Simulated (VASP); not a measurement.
# CH₂O: constrained molecular dynamics

CH₂O, molecule in box, 4 atoms in the cell. PBE, constrained or biased molecular dynamics; PAW potentials C, O, H (PBE set).

Held coordinates: R 1 3.

## Input

INCAR:
```
PREC     = Normal         # precision mode
EDIFF    = 1E-5           # SCF threshold, eV
LREAL    = F              # projectors in reciprocal space
ALGO     = Normal         # electronic algorithm
NELMIN   = 4            
ISYM     = 0            
LWAVE    = F              # write WAVECAR
LCHARG   = F              # write CHGCAR
IBRION   = 0              # ionic algorithm
ISIF     = 2              # what is computed and relaxed
TEBEG    = 300          
POTIM    = 1.0            # step
RANDOM_SEED= 544196 0 0   
ENCUT    = 400            # plane-wave cutoff, eV
ISMEAR   = 0              # smearing method
SIGMA    = 0.02           # smearing width, eV
MDALGO   = 2            
SMASS    = 0            
LBLUEOUT = T            
NSW      = 40             # ionic steps
```

KPOINTS:
```
k-points
0
Gamma
  1 1 1
```

ICONST:
```
R 1 3 0
R 1 4 7
A 3 1 4 7
M 1 3 4 7
P 1 3 1 4 7
W 1 3 1.33 9 14 7
cX 1 7
X 3 7
```

POSCAR:
```
H2CO
1.0
    7.5000000000      0.0000000000      0.0000000000
    0.0000000000      8.0000000000      0.0000000000
    0.0000000000      0.0000000000      8.0000000000
C O H
1 1 2
Direct
    0.4898133300      0.5336125100      0.4989125100
    0.5824533300      0.6019374900      0.5994875000
    0.4175466700      0.6038500000      0.4005125000
    0.4709466700      0.3961500000      0.4983875000
```

Commands:
```
cat potpaw_PBE.64/C/POTCAR potpaw_PBE.64/O/POTCAR potpaw_PBE.64/H/POTCAR > POTCAR
mpirun -np 1 vasp_gam > vasp.out
```

## Result

- Mean force dA/dxi (eV per unit): -0.28

The thermostat is set to 300 K; after its first fifth the run averages 340 K.

The constraints are off by 3.8e-06 at most, with SHAKETOL = 1e-05.

ICONST:
```
R 1 3 0
R 1 4 7
A 3 1 4 7
M 1 3 4 7
P 1 3 1 4 7
W 1 3 1.33 9 14 7
cX 1 7
X 3 7
```

REPORT:
```
MDALGO =   2
               SCALING =       0
                 CNEXP =     9.000   14.000
           EQUI_REGIME =      0
          SHAKEMAXITER =      1000
              SHAKETOL =   0.100000E-04
          SHAKETOLSOFT =   0.100000E-04
              SHAKESCA =    2.00000000
           RANDOM_SEED =            544196                0                0

   original number of atomic DOF:          9
   number of independent constraints:      1
   number of active DOF:                   8

========================================
         MD step No.       1
========================================

  Atomic velocities initialized by STEP_tb

  >Monit_coord
   mc> R          1.10877
   mc> A          2.02371
   mc> M          0.58794
   mc> P          0.99992
   mc> W          0.87402
   mc> cX         3.67360
   mc> X          0.41755

  SHAKE converged in   14 steps

  >Const_coord
   cc> R    1.10868   1.10869  0.377236E-05

  >Blue_moon
        lambda        |z|^(-1/2)    GkT           |z|^(-1/2)*(lambda+GkT)
   b_m> -0.295662E+01  0.960803E+00  0.387177E-13 -0.284073E+01

  >Energies
                    E_tot             E_pot             E_kin               EPS                ES
[... 57 lines left out ...]
   mc> M          0.58138
   mc> P          0.99420
   mc> W          0.87402
   mc> cX         3.65802
   mc> X          0.40980

  SHAKE converged in   11 steps

  >Const_coord
   cc> R    1.10868   1.10869  0.277781E-05

  >Blue_moon
        lambda        |z|^(-1/2)    GkT           |z|^(-1/2)*(lambda+GkT)
   b_m> -0.271918E+00  0.960803E+00 -0.887173E-14 -0.261260E+00

  >Energies
                    E_tot             E_pot             E_kin               EPS                ES
   e_b>   -0.22058714E+02   -0.22108519E+02    0.70906499E-01    0.67861891E-02   -0.27114438E-01

  >Temperature
               T_sim     T_inst
   tmprt>    300.000    205.708

  >Thermostat:
           s(n+1) sdot(n+1)      s(n)   sdot(n)        Qs
   s_b>  -0.10624   0.02290  -0.13110   0.02683   0.00323

           RANDOM_SEED =            544196               24                0
```

Limits: the run is only 0.04 ps long, so its averages are rough.

VASP 6.6.1 took 99 s on 1 core (Intel Xeon Platinum 8375C @ 2.90GHz (Ice Lake)), a shared host.
